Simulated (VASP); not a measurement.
CsMnICl: single point with PBE

The system is CsMnICl.

```
CELL_PARAMETERS angstrom
4.75131 0.03819 -0.01273
2.31375 -7.64791 0.00793
0.02013 0.01395 -7.41720
ATOMIC_POSITIONS crystal
Cs 0.39238 0.18141 0.25648
Cs 0.59995 0.81694 0.76251
I 0.29867 0.42755 0.74763
I 0.70200 0.55975 0.25780
Mn 0.85688 0.23128 0.76546
Mn 0.12299 0.77927 0.26480
Cl 0.01985 0.00510 0.53256
Cl 0.01662 0.00730 0.01273
```

The cell was built by a generator and needn't be a form met in nature.

| Item | Value |
| --- | --- |
| Program | VASP 6.6.1 |
| Task | single point |
| Functional | PBE |
| Potentials or basis | VASP PAW PBE potentials, release 64 (Cs_sv, I, Mn_pv, Cl) |
| Cutoff | 520 eV |
| k mesh | 4 × 3 × 3 |
| Occupations | fermi-dirac, width 0.1 eV |
| Spin | no spin polarisation |

```
Pressure               : -1.9 GPa
Largest force          : 1.513 eV/Å
Band gap on the k mesh : none (metal or under the smearing width)
```

Forces in eV/Å, atoms in the order of the input:
```
Cs   0.426 -0.432 -0.190
Cs   0.089  0.455 -0.091
I   -0.164  1.129 -0.128
I    0.052 -1.512 -0.013
Mn   0.308  0.158  0.050
Mn   0.053  0.067  0.010
Cl  -0.331 -0.035  0.373
Cl  -0.433  0.169 -0.011
```

Stress tensor (GPa, compression positive):
```
-1.72 -0.54 -0.06
-0.54 -2.84  0.19
-0.06  0.19 -1.24
```

Levels at points of the mesh, in eV from the Fermi level:
```
           k point  band 33  band 34  band 35  band 36  band 37  band 38  band 39  band 40
(0.00, 0.00, 0.00)    -0.12    -0.10    -0.10    -0.01     0.04     0.18     0.40     0.45
(0.50, 0.00, 0.00)    -0.33    -0.27    -0.19    -0.13    -0.06     0.01     0.18     0.41
```

Wall time 5.2 min on 1 thread of Intel(R) Xeon(R) Platinum 8488C (Sapphire Rapids) (shared host), peak memory 0.49 GiB.

Caveat: the run has no spin polarisation; semilocal functionals often make such compounds metallic where correlation or magnetic order opens a gap, which also shifts bond lengths; forces of over 1 eV/Å show positions far from the minimum, so gaps and moduli don't describe the material at rest. With open d or f shells a metallic result of PBE can be an artefact of self-interaction; +U or a hybrid may open a gap.
